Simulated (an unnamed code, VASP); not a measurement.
# PtS2: VASP beside the unnamed code, part 3 of 3

Aim: how closely do two programs agree when they are given the same cell, functional and k mesh? The cell is taken from a series of runs on this material, whose earlier steps may have relaxed, scaled, displaced or heated it; both programs get it as it stands.

VASP 6.6.1 and the unnamed code.

So far: Set-up; the unnamed code: zone-centre phonons, PBEsol, pair 1; VASP: zone-centre phonons, PBEsol, pair 1; Differences.

### 5. The unnamed code: zone-centre phonons, PBEsol, pair 2

Level of this step: the unnamed code beside VASP: Kohn-Sham DFT, plane waves, PBEsol (unnamed code).

Second derivatives magnify differences that forces hide, and they need a tight electronic threshold.

The cell is taken from a series of runs on this material, whose earlier steps may have relaxed, scaled, displaced or heated it; both programs get it as it stands.

input.yaml

```yaml
crystal:
  lattice:
    - [3.4651317114, 0.0, 0.0]
    - [-1.7325658557, 3.0621347853, 0.0]
    - [0.0, 0.0, 29.504]
  atoms:
    - { symbol: Pt, position: [0.0, 0.0, 0.3389370933] }
    - { symbol: S, position: [0.3310576471, 0.6621152943, 0.3808917454] }
    - { symbol: S, position: [0.6689423529, 0.3378847057, 0.2969824412] }
  periodic: [true, true, false]
kpoints:
  mp_grid: { grid: [9, 9, 1] }
hamiltonian:
  xc: pbesol
  pseudopotentials: { kind: paw, paw: { folder: soft_1 }, xc_functional: pbe }
scf:
  occupations: { method: fixed }
output:
  eigenvalues: true
phonons:
  method: dfpt
```

Run with:

```sh
> dft run input.yaml --threads 4 --pin off --max-ram 16384MiB --backend cpu --events-out ev --progress --plain --runs-dir out
```

Numbers of over 12 decimals in the logs are rounded to 6 here.

The program printed:

```text
[...]
Crystal: 3 atoms, lattice volume = 313.058 Å³
Basis set: ecut = 420 eV, 6089 PW (Γ), exchange–correlation on 48×48×400 points (8 copies of the dense FFT grid, shifted against one another)
Bands: 19, of which v1, the nominal top of the filled ones, is band 15 counted from 1 (14 counted from 0)
Symmetry: 4 space group operations
[...]
k-point 2: bands = [... 11 lower, -8.4204, -6.6744, -6.5266, -6.5060, -4.5500, -3.4430, 0.0812, 0.3157]
  k-point 24: bands = [... 11 lower, -8.3329, -8.0268, -7.4829, -6.4440, -4.4854, -3.5870, 0.4479, 1.1048]
[...]
ASR residual: 3.290e-4 → 0.000e0 eV/Å²; symmetrization residual: 9.382e-6 eV/Å²
[...]
ASR residual per site (eV/Å²): 3.29e-4 3.79e-5 4.58e-5
  Γ frequencies (cm⁻¹): 0.00 0.00 0.00 299.86 302.99 323.73 325.46 329.95 339.49
[...]
[key lines of the parts left out:]
SCF converged after 11 iterations
Free energy (F): -14156.369663 eV
Fermi energy:    -6.345105 eV
```

Run time: 41 s. Hardware: 4 threads of Arm Neoverse V2, shared host; peak memory 0.93 GiB.

### 6. VASP: zone-centre phonons, PBEsol, pair 2

The same cell, functional and mesh now go to VASP, with its own data sets.

INCAR

```
SYSTEM = PtS2
PREC = Accurate
ENCUT = 500
EDIFF = 1E-08
NELM = 120
ISMEAR = 0
SIGMA = 0.01
LREAL = .FALSE.
ALGO = Normal
GGA = PS
NBANDS = 17
LASPH = .TRUE.
LORBIT = 11
LWAVE = .FALSE.
LCHARG = .FALSE.
ISIF = 2
IBRION = 8
GGA_COMPAT = .FALSE.
EFERMI = MIDGAP
NELMDL = -8
KPAR = 2
```

POSCAR

```
PtS2
1.0
    3.4651317114      0.0000000000      0.0000000000
   -1.7325658557      3.0621347853      0.0000000000
    0.0000000000      0.0000000000     29.5040000000
Pt S
1 2
Direct
    0.0000000000      0.0000000000      0.3389370933
    0.3310576472      0.6621152943      0.3808917454
    0.6689423528      0.3378847057      0.2969824412
```

KPOINTS

```
Automatic mesh
0
Gamma
9 9 1
0 0 0
```

PAW data sets: Pt and S (PBE family, release 64).

Run with:

```sh
> mpirun -np 2 vasp_std
```

The program printed:

```text
[banner, memory and clock lines left out]
running    2 mpi-ranks, on    1 nodes
[...]
[... a notice as in an earlier step ...]

 LDA part: xc-table for (Slater+PW92), standard interpolation
 POSCAR, INCAR and KPOINTS ok, starting setup
[...]
entering main loop
       N       E                     dE             d eps       ncg     rms          rms(c)
DAV:   1     0.175014331696E+03    0.17501E+03   -0.69525E+03   850   0.892E+02
DAV:   2     0.129018051404E+01   -0.17372E+03   -0.16338E+03  1391   0.167E+02
DAV:   3    -0.179277915026E+02   -0.19218E+02   -0.19100E+02  1072   0.711E+01
DAV:   4    -0.182970164102E+02   -0.36922E+00   -0.36852E+00  1198   0.115E+01
[...]
DAV:  38    -0.169279401027E+02   -0.38542E-07    0.17722E-11   982   0.727E-05    0.408E-05
DAV:  39    -0.169279401144E+02   -0.11688E-07    0.16952E-10   899   0.437E-05    0.114E-05
DAV:  40    -0.169279401173E+02   -0.29522E-08    0.20146E-10   862   0.250E-05
   1 F= -.16927940E+02 E0= -.16927940E+02  d E =0.000000E+00
[...]
RMM:  12    -0.971047434572E-01   -0.41025E-07    0.35561E-08  1554   0.170E-05    0.260E-06
RMM:  13    -0.971047552695E-01   -0.11812E-07    0.23055E-08  1561   0.112E-05    0.116E-06
RMM:  14    -0.971047506436E-01    0.46258E-08   -0.20374E-10  1463   0.825E-06    0.885E-07
 first order change of Fermi-energy  -0.83191E+00
 force on displaced ion       2 direction 2 :   0.000  -9.949   0.048
 Linear response progress:
  Degree of freedom:   6/  6
       N       E                     dE             d eps       ncg     rms          rms(c)
RMM:   1    -0.146764694485E+00   -0.14676E+00   -0.20754E-03  2012   0.200E+00
RMM:   2    -0.143427235678E+00    0.33375E-02   -0.27333E-03  1410   0.337E-01    0.261E-01
RMM:   3    -0.143208320593E+00    0.21892E-03   -0.29579E-04  1512   0.915E-02    0.156E-01
RMM:   4    -0.143166256775E+00    0.42064E-04   -0.15441E-04  1535   0.696E-02    0.408E-02
[...]
RMM:  17    -0.143210758503E+00   -0.15721E-07   -0.95994E-08  1638   0.321E-05    0.453E-06
RMM:  18    -0.143210782360E+00   -0.23857E-07   -0.78659E-08  1608   0.323E-05    0.216E-06
RMM:  19    -0.143210784975E+00   -0.26150E-08   -0.41868E-08  1500   0.120E-05    0.196E-06
 first order change of Fermi-energy  -0.24113E+00
 force on displaced ion       2 direction 3 :   0.000   0.048 -11.526
 Linear response finished
```

OUTCAR, selected parts (step 6):

```text
  Total        1.0659066      0.2159736     -0.0866297      0.0000000      0.0009255      0.0000000
  in kB        5.4551260      1.1053158     -0.4433559      0.0000000      0.0047368      0.0000000
  external PRESSURE =       2.0390286 kB  Pullay stress =       0.0000000 kB

 POSITION                                       TOTAL-FORCE (eV/Angst)
 -----------------------------------------------------------------------------------
      0.00000      0.00000     10.00000         0.000000      0.000000      0.000000
      0.00000      2.02749     11.23783         0.000000      0.000366     -0.023176
      1.73257      1.03465      8.76217         0.000000     -0.000366      0.023176
 -----------------------------------------------------------------------------------
    total drift:                               -0.000000     -0.000001     -0.000009

[... 1 part as in an earlier step ...]

[... 1 further part left out ...]
```

### 7. Comparison

What differs besides the data sets and the points named for the pairs above, as far as they apply: the data sets hold 30 valence electrons in the unnamed code (on its PAW soft_1 files) and 22 in VASP. Total energies have different zeros and are not compared.

Compared:

```csv
quantity,unnamed code,VASP,difference
optical mode 1 (cm⁻¹),299.9,299.4,+0.16 %
optical mode 2 (cm⁻¹),303.0,302.5,+0.17 %
optical mode 3 (cm⁻¹),323.7,324.1,-0.12 %
optical mode 4 (cm⁻¹),325.5,326.3,-0.27 %
optical mode 5 (cm⁻¹),329.9,330.3,-0.09 %
optical mode 6 (cm⁻¹),339.5,339.7,-0.05 %
```

Modes are paired by rising frequency, not by their patterns, so a pair may set unlike modes beside each other; they are those without the splitting of longitudinal modes. Where the cell holds vacuum, a pressure given here is an average over it and none of the material.

### 8. VASP: zone-centre phonons, PBEsol, pair 3

Second derivatives magnify differences that forces hide, and they need a tight electronic threshold.

INCAR is that of step 6.

POSCAR

```
PtS2
1.0
    3.5358486852      0.0000000000      0.0000000000
   -1.7679243426      3.0008920895      0.0000000000
    0.0000000000      0.0000000000     29.5040000000
Pt S
1 2
Direct
    0.0000000000      0.0000000000      0.3389370933
    0.3356616208      0.6713232417      0.3808917533
    0.6643383792      0.3286767583      0.2969824333
```

KPOINTS is that of step 6.

Run with:

```sh
> mpirun -np 2 vasp_std
```

The program printed:

```text
[... set-up lines as in an earlier step ...]
 entering main loop
       N       E                     dE             d eps       ncg     rms          rms(c)
DAV:   1     0.176741060364E+03    0.17674E+03   -0.69993E+03   850   0.893E+02
DAV:   2     0.168804780806E+01   -0.17505E+03   -0.16502E+03  1402   0.166E+02
DAV:   3    -0.179542956558E+02   -0.19642E+02   -0.19545E+02  1117   0.719E+01
DAV:   4    -0.182983033955E+02   -0.34401E+00   -0.34365E+00  1199   0.113E+01
[...]
DAV:  36    -0.169279417006E+02   -0.20664E-07    0.82666E-11   959   0.564E-05    0.917E-06
DAV:  37    -0.169279417136E+02   -0.13023E-07    0.15509E-10   902   0.404E-05    0.765E-06
DAV:  38    -0.169279417164E+02   -0.27617E-08    0.21059E-10   962   0.218E-05
   1 F= -.16927942E+02 E0= -.16927942E+02  d E =0.000000E+00
 Linear response reoptimize wavefunctions to high precision
DAV:   1    -0.169279417174E+02   -0.98589E-09    0.20976E-10   854   0.135E-05
DAV:   2    -0.169279417174E+02   -0.19099E-10    0.20761E-10  1011   0.634E-06
 Linear response DOF=           6
 Linear response progress:
[...]
RMM:  12    -0.966031969817E-01   -0.67400E-07   -0.11385E-08  1621   0.183E-05    0.550E-06
RMM:  13    -0.966032201871E-01   -0.23205E-07    0.22116E-08  1522   0.196E-05    0.153E-06
RMM:  14    -0.966032270359E-01   -0.68488E-08    0.46641E-08  1545   0.114E-05    0.131E-06
 first order change of Fermi-energy   0.55077E+00
 force on displaced ion       2 direction 2 :  -0.000 -10.248  -0.058
 Linear response progress:
  Degree of freedom:   6/  6
       N       E                     dE             d eps       ncg     rms          rms(c)
RMM:   1    -0.146750483801E+00   -0.14675E+00   -0.18982E-03  2010   0.200E+00
RMM:   2    -0.143431942551E+00    0.33185E-02   -0.27860E-03  1410   0.337E-01    0.261E-01
RMM:   3    -0.143208288848E+00    0.22365E-03   -0.29347E-04  1513   0.914E-02    0.156E-01
RMM:   4    -0.143167640418E+00    0.40648E-04   -0.16238E-04  1530   0.695E-02    0.407E-02
[...]
RMM:  17    -0.143211068924E+00   -0.15364E-07   -0.58005E-08  1630   0.335E-05    0.456E-06
RMM:  18    -0.143211090943E+00   -0.22019E-07   -0.90676E-08  1609   0.345E-05    0.219E-06
RMM:  19    -0.143211095937E+00   -0.49940E-08   -0.92288E-09  1513   0.154E-05    0.170E-06
 first order change of Fermi-energy  -0.26188E+00
 force on displaced ion       2 direction 3 :  -0.000  -0.054 -11.527
 Linear response finished
```

Hardware: 2 MPI ranks of Intel Xeon Platinum 8488C (Sapphire Rapids), shared host.

OUTCAR, selected parts (step 8):

```text
  Total        0.2167059      1.0652152     -0.0866437      0.0000000     -0.0010880      0.0000000
  in kB        1.1090633      5.4515874     -0.4434277      0.0000000     -0.0055683      0.0000000
  external PRESSURE =       2.0390743 kB  Pullay stress =       0.0000000 kB

 POSITION                                       TOTAL-FORCE (eV/Angst)
 -----------------------------------------------------------------------------------
      0.00000      0.00000     10.00000         0.000000      0.000000      0.000000
     -0.00000      2.01457     11.23783        -0.000000     -0.000401     -0.023151
      1.76792      0.98632      8.76217         0.000000      0.000401      0.023151
 -----------------------------------------------------------------------------------
    total drift:                                0.000000      0.000001     -0.000010

[... 1 part as in an earlier step ...]

[... 1 further part left out ...]
```

### 9. The unnamed code: zone-centre phonons, PBEsol, pair 3

The same cell, functional and mesh now go to the unnamed code, which takes its cutoff from its data sets.

The cell is taken from a series of runs on this material, whose earlier steps may have relaxed, scaled, displaced or heated it; both programs get it as it stands.

input.yaml, the sections that differ from step 5:

```yaml
crystal:
  lattice:
    - [3.5358486852, 0.0, 0.0]
    - [-1.7679243426, 3.0008920895, 0.0]
    - [0.0, 0.0, 29.504]
  atoms:
    - { symbol: Pt, position: [0.0, 0.0, 0.3389370933] }
    - { symbol: S, position: [0.3356616208, 0.6713232417, 0.3808917533] }
    - { symbol: S, position: [0.6643383792, 0.3286767583, 0.2969824333] }
  periodic: [true, true, false]
# kpoints, hamiltonian, scf, output, phonons: as in step 5
```

Run with:

```sh
> dft run input.yaml --threads 4 --pin off --max-ram 16384MiB --backend cpu --events-out ev --progress --plain --runs-dir out
```

The program printed:

```text
[...]
Crystal: 3 atoms, lattice volume = 313.058 Å³
Basis set: ecut = 420 eV, 6085 PW (Γ), exchange–correlation on 48×48×400 points (8 copies of the dense FFT grid, shifted against one another)
Bands: 19, of which v1, the nominal top of the filled ones, is band 15 counted from 1 (14 counted from 0)
Symmetry: 4 space group operations
[...]
k-point 2: bands = [... 11 lower, -8.3361, -6.6657, -6.6519, -6.4078, -4.5078, -3.4586, 0.0701, 0.3385]
  k-point 24: bands = [... 11 lower, -8.5155, -7.9379, -7.5018, -6.4512, -4.4334, -3.7356, 0.6141, 1.1157]
[...]
ASR residual: 3.124e-4 → 0.000e0 eV/Å²; symmetrization residual: 6.766e-6 eV/Å²
[...]
ASR residual per site (eV/Å²): 3.12e-4 3.63e-5 2.71e-5
  Γ frequencies (cm⁻¹): 0.00 0.00 0.00 299.72 303.12 323.72 325.30 330.12 339.49
[...]
[key lines of the parts left out:]
SCF converged after 11 iterations
Free energy (F): -14156.369671 eV
Fermi energy:    -6.337750 eV
```

Wall time 43 s (4 threads of Arm Neoverse V2, shared host); peak memory 0.93 GiB.

### 10. Differences

What differs besides the data sets and the points named for the pairs above, as far as they apply: the data sets hold 30 valence electrons in the unnamed code (on its PAW soft_1 files) and 22 in VASP. Total energies have different zeros and are not compared.

Both answers:

```csv
quantity,unnamed code,VASP,difference
optical mode 1 (cm⁻¹),299.7,299.2,+0.17 %
optical mode 2 (cm⁻¹),303.1,302.7,+0.15 %
optical mode 3 (cm⁻¹),323.7,324.0,-0.09 %
optical mode 4 (cm⁻¹),325.3,326.2,-0.29 %
optical mode 5 (cm⁻¹),330.1,330.5,-0.12 %
optical mode 6 (cm⁻¹),339.5,339.7,-0.05 %
```

Modes are paired by rising frequency, not by their patterns, so a pair may set unlike modes beside each other; they are those without the splitting of longitudinal modes. Where the cell holds vacuum, a pressure given here is an average over it and none of the material.

### 11. What came out

```yaml
r_m_s_difference_of_the_optical_zone_centre_modes_each_program_s_sorted_by_frequency_zone_centre_phonons_pbesol_pair_1: 0.48 cm⁻¹
r_m_s_difference_of_the_optical_zone_centre_modes_each_program_s_sorted_by_frequency_zone_centre_phonons_pbesol_pair_2: 0.51 cm⁻¹
r_m_s_difference_of_the_optical_zone_centre_modes_each_program_s_sorted_by_frequency_zone_centre_phonons_pbesol_pair_3: 0.52 cm⁻¹
```

The r.m.s. difference of the optical zone-centre modes, each program's sorted by frequency is 0.48 cm⁻¹ (zone-centre phonons, PBEsol, pair 1). The data sets hold unlike numbers of valence electrons (30 in the unnamed code and 22 in VASP), so part of the differences may come from the potentials. 1 further pair of this series is not shown here. How closely two codes agree says nothing of how well the functional describes the real material.

[Lines on the potential files, build, host, timing and source positions are cut from VASP's logs without a mark.]

[Logs are printed without paths, hosts, clocks, repeated set-up lines and the standing remarks that a program may print on its own settings, such as how far it seeks lower states.]

[Hosts, paths, dates, database ids (printed as entryN), source tags and the programs' standing remarks are cut or masked in the printed files.]

[VASP runs that did not converge can be left out without a line of their own.]
